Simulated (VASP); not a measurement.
All values below come from LDA (Ceperley-Alder, Perdew-Zunger), VASP's LDA PAW potentials (set 64) (plane waves; VASP 6.6.1).

VASP ran on this input.

**INCAR**
```
# general
SYSTEM   =  ZrS2
PREC     =  Accurate
ENCUT    =  500
LREAL    =  .False.
LASPH    =  .True.   # aspherical one-centre terms

# electronic loop
EDIFF    =  1E-6   # SCF stop (eV)
NELM     =  100   # most electronic steps
ALGO     =  Normal   # blocked Davidson
LMAXMIX  =  4   # l cut-off of mixed one-centre charges

# smearing
ISMEAR   =  1   # Methfessel-Paxton
SIGMA    =  0.1   # width (eV)

# ions
IBRION   =  2   # conjugate gradients
NSW      =  40
ISIF     =  3
EDIFFG   =  -0.02   # ionic stop
PSTRESS  =  450   # kbar

# output
LWAVE    =  .False.
LCHARG   =  .False.
```

File KPOINTS:
```
Automatic
0
gamma
11 11 6
```

### POSCAR
```
ZrS2
1
    1.5557618805    -2.6946589235     0.0000000000
    1.5557618805     2.6946589235     0.0000000000
    0.0000000000    -0.0000000000     5.0399779992
Zr S
1 2
Direct
  0.0000000000   0.0000000000   0.0000000000
  0.3333330000   0.6666670000   0.3174458915
  0.6666670000   0.3333330000   0.6825541085
```

POTCAR, in this order: Zr_sv S (LDA.64 set). Program: vasp_std.

Output of the run:

**OSZICAR**
```
       N       E                     dE             d eps       ncg     rms          rms(c)
DAV:   1     0.171002676072E+03    0.17100E+03   -0.12959E+04  2688   0.143E+03
DAV:   2    -0.140603266038E+02   -0.18506E+03   -0.18297E+03  3528   0.340E+02
DAV:   3    -0.220456544131E+02   -0.79853E+01   -0.78697E+01  4440   0.631E+01
DAV:   4    -0.221943007400E+02   -0.14865E+00   -0.14857E+00  3544   0.823E+00
DAV:   5    -0.221982250184E+02   -0.39243E-02   -0.39241E-02  4320   0.101E+00    0.301E+01
DAV:   6    -0.213567435534E+02    0.84148E+00   -0.24151E+00  3600   0.100E+01    0.154E+01
DAV:   7    -0.212880925738E+02    0.68651E-01   -0.90639E-01  3416   0.545E+00    0.319E+00
DAV:   8    -0.212809224084E+02    0.71702E-02   -0.19193E-01  3488   0.248E+00    0.152E+00
DAV:   9    -0.212773403484E+02    0.35821E-02   -0.17514E-02  3504   0.943E-01    0.569E-01
DAV:  10    -0.212771005148E+02    0.23983E-03   -0.23953E-03  3672   0.347E-01    0.201E-01
DAV:  11    -0.212770894591E+02    0.11056E-04   -0.13324E-04  3944   0.933E-02    0.233E-02
DAV:  12    -0.212770896697E+02   -0.21065E-06   -0.74342E-06  3664   0.173E-02
   1 F= -.94082710E+01 E0= -.94083281E+01  d E =-.940827E+01
```

File OUTCAR:
```
------------------------ aborting loop because EDIFF is reached ----------------------------------------
  FORCE on cell =-STRESS in cart. coord.  units (eV):
  Direction    XX          YY          ZZ          XY          YZ          ZX
  --------------------------------------------------------------------------------------
  Total       11.8583508     11.8583534     11.8727767     -0.0000000      0.0000000      0.0000000
  in kB      449.6031142    449.6032150    450.1500663     -0.0000000      0.0000000      0.0000000
  external PRESSURE =      -0.2145348 kB  Pullay stress =     450.0000000 kB
  volume of cell :       42.26
      direct lattice vectors                 reciprocal lattice vectors
     1.555761880 -2.694658924  0.000000000     0.321385944 -0.185552240  0.000000000
     1.555761880  2.694658924  0.000000000     0.321385944  0.185552240  0.000000000
     0.000000000  0.000000000  5.039977999     0.000000000  0.000000000  0.198413565
 POSITION                                       TOTAL-FORCE (eV/Angst)
 -----------------------------------------------------------------------------------
      0.00000      0.00000      0.00000         0.000000      0.000000      0.000000
      1.55576      0.89822      1.59992         0.000000     -0.000000     -0.000273
      1.55576     -0.89822      3.44006        -0.000000     -0.000000      0.000273
 -----------------------------------------------------------------------------------
    total drift:                                0.000000      0.000000      0.000000
  FREE ENERGIE OF THE ION-ELECTRON SYSTEM (eV)
  ---------------------------------------------------
  free  energy   TOTEN  =       -21.2770896697 eV

  energy  without entropy=      -21.2772609296  energy(sigma->0) =      -21.27714676
  enthalpy is  TOTEN    =        -9.4082709673 eV   P V=       11.8688187024

 reached required accuracy - stopping structural energy minimisation
```
(Selected blocks of OUTCAR.)

The compound is ZrS2 in the 1T layered structure. It was relaxed first under an external pressure of 45 GPa.
